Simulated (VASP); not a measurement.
A VASP calculation is set up with these files.

POSCAR:
```
Ca
1
    0.0000000000     2.7900000000     2.7900000000
    2.7900000000     0.0000000000     2.7900000000
    2.7900000000     2.7900000000     0.0000000000
Ca
1
Direct
  0.0000000000   0.0000000000   0.0000000000
```

File KPOINTS:
```
Automatic mesh
0
Gamma
9 9 9
0 0 0
```

### INCAR
```
SYSTEM = Ca
PREC = Accurate
ENCUT = 400
EDIFF = 1E-6
NELM = 100
ALGO = Normal
LREAL = .FALSE.
LASPH = .TRUE.
ISMEAR = 1
SIGMA = 0.1
LWAVE = .FALSE.
LCHARG = .FALSE.
ISIF = 2
METAGGA = R2SCAN
LEPSILON = .TRUE.
```

POTCAR, in this order: Ca_sv (PBE.64 set). Program: vasp_std.

What VASP printed:

File standard output:
```
 POSCAR found type information on POSCAR Ca
 POSCAR found :  1 types and       1 ions
 Reading from existing POTCAR
 Reading from existing POTCAR

 -----------------------------------------------------------------------------
|                                                                             |
|               ----> ADVICE to this user running VASP <----                  |
|                                                                             |
|     You enforced a specific xc type in the INCAR file but a different       |
|     type was found in the POTCAR file.                                      |
|     I HOPE YOU KNOW WHAT YOU ARE DOING!                                     |
|                                                                             |
 -----------------------------------------------------------------------------

 LDA part: xc-table for (None), standard interpolation
 POSCAR, INCAR and KPOINTS ok, starting setup
 WAVECAR not read
 entering main loop
       N       E                     dE             d eps       ncg     rms          rms(c)
DAV:   1     0.521928383641E+02    0.52193E+02   -0.46757E+03   630   0.854E+02
DAV:   2    -0.788126140753E+01   -0.60074E+02   -0.59904E+02   650   0.222E+02
DAV:   3    -0.912941762724E+01   -0.12482E+01   -0.12329E+01   946   0.335E+01
DAV:   4    -0.919417450324E+01   -0.64757E-01   -0.64697E-01  1032   0.525E+00
DAV:   5    -0.919511999090E+01   -0.94549E-03   -0.94520E-03   916   0.426E-01    0.636E-01
DAV:   6    -0.701311330801E+01    0.21820E+01   -0.31896E+00   916   0.127E+01    0.222E+00
DAV:   7    -0.696998843952E+01    0.43125E-01   -0.58907E-02   971   0.188E+00    0.215E+00
DAV:   8    -0.699644433522E+01   -0.26456E-01   -0.98630E-03  1007   0.881E-01    0.173E+00
DAV:   9    -0.698268436101E+01    0.13760E-01   -0.20989E-01   958   0.428E+00    0.156E+00
DAV:  10    -0.701486273421E+01   -0.32178E-01   -0.22832E-02   950   0.158E+00    0.847E-01
DAV:  11    -0.702898425318E+01   -0.14122E-01   -0.29987E-02   956   0.182E+00    0.774E-02
DAV:  12    -0.702816813610E+01    0.81612E-03   -0.29194E-04   712   0.229E-01    0.218E-01
DAV:  13    -0.702895965685E+01   -0.79152E-03   -0.97220E-04   984   0.349E-01    0.524E-02
DAV:  14    -0.702897736594E+01   -0.17709E-04   -0.53228E-06   860   0.270E-02    0.431E-02
DAV:  15    -0.702899799125E+01   -0.20625E-04   -0.52995E-05   982   0.689E-02    0.350E-03
DAV:  16    -0.702899618376E+01    0.18075E-05   -0.57053E-07   497   0.936E-03    0.252E-03
DAV:  17    -0.702899665126E+01   -0.46751E-06   -0.61101E-08   396   0.331E-03
   1 F= -.70289967E+01 E0= -.70289335E+01  d E =-.189465E-03

 -----------------------------------------------------------------------------
|                                                                             |
|     EEEEEEE  RRRRRR   RRRRRR   OOOOOOO  RRRRRR      ###     ###     ###     |
|     E        R     R  R     R  O     O  R     R     ###     ###     ###     |
|     E        R     R  R     R  O     O  R     R     ###     ###     ###     |
|     EEEEE    RRRRRR   RRRRRR   O     O  RRRRRR       #       #       #      |
|     E        R   R    R   R    O     O  R   R                               |
|     E        R    R   R    R   O     O  R    R      ###     ###     ###     |
|     EEEEEEE  R     R  R     R  OOOOOOO  R     R     ###     ###     ###     |
|                                                                             |
|     You have switched on METAGGA and linear-response routines. This         |
|     combination is currently not supported. If you have selected            |
|     LEPSILON=.TRUE., you can try using LCALCEPS=.TRUE. instead. In all      |
|     other cases, VASP will stop. SOOO sorry...                              |
|                                                                             |
|       ---->  I REFUSE TO CONTINUE WITH THIS SICK JOB ... BYE!!! <----       |
|                                                                             |
 -----------------------------------------------------------------------------
```

**Question.** Read the log: what went wrong, and how is it fixed?

**Answer.** The cause: LEPSILON was set with a meta-GGA. VASP stops with an error: You have switched on METAGGA and linear-response routines. This combination is currently not supported. If you have selected LEPSILON=.TRUE., you can try using LCALCEPS=.TRUE. instead. In all other cases, VASP will stop. SOOO sorry... ----> I REFUSE TO CONTINUE WITH THIS SICK JOB ... BYE!!! <---- In an insulator, the mend is a GGA with LEPSILON, or finite fields (LCALCEPS) with the meta-GGA. But fcc Ca is a metal, which has no finite static dielectric constant, so neither route makes sense here: remove LEPSILON. The plain static run on this cell (PBE GGA, plane waves, VASP's PBE PAW potentials (set 64)) converges, and its OSZICAR ends with
```
   1 F= -.19257946E+01 E0= -.19254751E+01  d E =-.958467E-03
```

The compound is Ca in the fcc structure. The cell was not relaxed at this level.
